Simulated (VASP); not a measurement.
These are LDA (Ceperley-Alder, Perdew-Zunger), VASP's LDA PAW potentials (set 64) (plane waves; VASP 6.6.1) values and carry that method's errors.

VASP ran on this input.

### INCAR
```
! general
SYSTEM  = ZrB2
PREC    = Accurate
ENCUT   = 620
LREAL   = .FALSE.
LASPH   = .TRUE.

! electronic loop
EDIFF   = 1E-6
NELM    = 100
ALGO    = Normal
LMAXMIX = 4

! smearing
ISMEAR  = 1
SIGMA   = 0.1

! ions
IBRION  = 2
NSW     = 40
ISIF    = 3
EDIFFG  = -0.02
PSTRESS = 50

! output
LWAVE   = .FALSE.
LCHARG  = .FALSE.
```

KPOINTS:
```
kpoints
0
G
11 11 9
0 0 0
```

POSCAR:
```
ZrB2
1
    1.5572704575    -2.6972720047    -0.0000000000
    1.5572704575     2.6972720047     0.0000000000
    0.0000000000     0.0000000000     3.4710162283
Zr B
1 2
Direct
  1.0000000000   0.0000000000   0.0000000000
  0.3333330000   0.6666670000   0.5000000000
  0.6666670000   0.3333330000   0.5000000000
```

POTCAR, in this order: Zr_sv B (LDA.64 set). Program: vasp_std.

Output

### OSZICAR
```
       N       E                     dE             d eps       ncg     rms          rms(c)
DAV:   1     0.124597690897E+03    0.12460E+03   -0.11129E+04  2080   0.160E+03
DAV:   2    -0.236854661340E+02   -0.14828E+03   -0.14280E+03  2400   0.364E+02
DAV:   3    -0.301914258855E+02   -0.65060E+01   -0.64387E+01  3313   0.670E+01
DAV:   4    -0.303529674172E+02   -0.16154E+00   -0.16148E+00  2669   0.975E+00
DAV:   5    -0.303573356198E+02   -0.43682E-02   -0.43681E-02  3202   0.122E+00    0.243E+01
DAV:   6    -0.275294557085E+02    0.28279E+01   -0.81197E+00  2496   0.208E+01    0.100E+01
DAV:   7    -0.274830051792E+02    0.46451E-01   -0.95339E-01  3205   0.648E+00    0.356E+00
DAV:   8    -0.274820026054E+02    0.10026E-02   -0.12124E-01  2450   0.337E+00    0.808E-01
DAV:   9    -0.274782705672E+02    0.37320E-02   -0.20093E-02  2586   0.122E+00    0.132E-01
DAV:  10    -0.274781940397E+02    0.76527E-04   -0.87864E-04  2633   0.271E-01    0.465E-02
DAV:  11    -0.274781991891E+02   -0.51493E-05   -0.27600E-05  2756   0.565E-02    0.182E-02
DAV:  12    -0.274781979511E+02    0.12380E-05   -0.37712E-06  2467   0.215E-02    0.313E-03
DAV:  13    -0.274781978512E+02    0.99905E-07   -0.70107E-07  1335   0.797E-03
   1 F= -.26568212E+02 E0= -.26568219E+02  d E =-.265682E+02
```

**OUTCAR**
```
------------------------ aborting loop because EDIFF is reached ----------------------------------------
  FORCE on cell =-STRESS in cart. coord.  units (eV):
  Direction    XX          YY          ZZ          XY          YZ          ZX
  --------------------------------------------------------------------------------------
  Total        0.9517410      0.9517413      0.8631393      0.0000000      0.0000000      0.0000000
  in kB       52.2942468     52.2942643     47.4259515      0.0000000      0.0000000      0.0000000
  external PRESSURE =       0.6714875 kB  Pullay stress =      50.0000000 kB
  volume of cell :       29.16
      direct lattice vectors                 reciprocal lattice vectors
     1.557270458 -2.697272005  0.000000000     0.321074607 -0.185372480  0.000000000
     1.557270458  2.697272005  0.000000000     0.321074607  0.185372480  0.000000000
     0.000000000  0.000000000  3.471016228     0.000000000  0.000000000  0.288100065
 POSITION                                       TOTAL-FORCE (eV/Angst)
 -----------------------------------------------------------------------------------
      0.00000      0.00000      0.00000         0.000000     -0.000000      0.000000
      1.55727      0.89909      1.73551         0.000000      0.000000      0.000000
      1.55727     -0.89909      1.73551        -0.000000     -0.000000     -0.000000
 -----------------------------------------------------------------------------------
    total drift:                                0.000000      0.000000      0.000000
  FREE ENERGIE OF THE ION-ELECTRON SYSTEM (eV)
  ---------------------------------------------------
  free  energy   TOTEN  =       -27.4781978512 eV

  energy  without entropy=      -27.4782187081  energy(sigma->0) =      -27.47820480
  enthalpy is  TOTEN    =       -26.5682115566 eV   P V=        0.9099862946

 reached required accuracy - stopping structural energy minimisation
```
(Selected blocks of OUTCAR.)

### OUTCAR
```
 val. band max:       10.8543628128   @ k =   0.0000   0.0000   0.2222

 cond. band min:      11.0102400156   @ k =   0.2727   0.1818   0.0000


 Fermi energy:        10.9832336840

 k-point     1 :       0.0000    0.0000    0.0000
  band No.  band energies     occupation
      1     -37.1182      2.00000
      2     -15.4953      2.00000
      3     -14.8414      2.00000
      4     -14.8414      2.00000
      5      -1.7333      2.00000
      6       8.3341      2.00000
      7       8.3341      2.00000
      8       8.3509      2.00000
      9       8.8045      2.00000
     10      14.6815      0.00000
     11      14.6815      0.00000
     12      15.4798      0.00000
     13      15.4799      0.00000

 k-point     2 :       0.0909    0.0000    0.0000
  band No.  band energies     occupation
      1     -37.1065      2.00000
      2     -15.4785      2.00000
      3     -14.9393      2.00000
      4     -14.8625      2.00000
      5      -1.5596      2.00000
      6       7.8717      2.00000
      7       8.3482      2.00000
      8       8.5191      2.00000
      9       8.5936      2.00000
     10      14.5151      0.00000
     11      14.5698      0.00000
     12      14.8833      0.00000
     13      14.9639      0.00000

 k-point     3 :       0.1818    0.0000    0.0000
  band No.  band energies     occupation
      1     -37.0751      2.00000
      2     -15.4331      2.00000
      3     -15.1940      2.00000
      4     -14.9183      2.00000
      5      -1.0663      2.00000
      6       6.8036      2.00000
      7       8.1156      2.00000
      8       8.3402      2.00000
      9       8.8672      2.00000
     10      13.5102      0.00000
     11      14.2893      0.00000
     12      14.5590      0.00000
     13      15.2679      0.00000

 k-point     4 :       0.2727    0.0000    0.0000
  band No.  band energies     occupation
      1     -37.0335      2.00000
      2     -15.5125      2.00000
      3     -15.3729      2.00000
...
```

The compound is ZrB2 in the AlB2 type structure. It is a metal: the apparent gap between the printed band edges is an artefact of the k-mesh, which misses the points where the bands cross the Fermi level. It was relaxed first under an external pressure of 5 GPa.
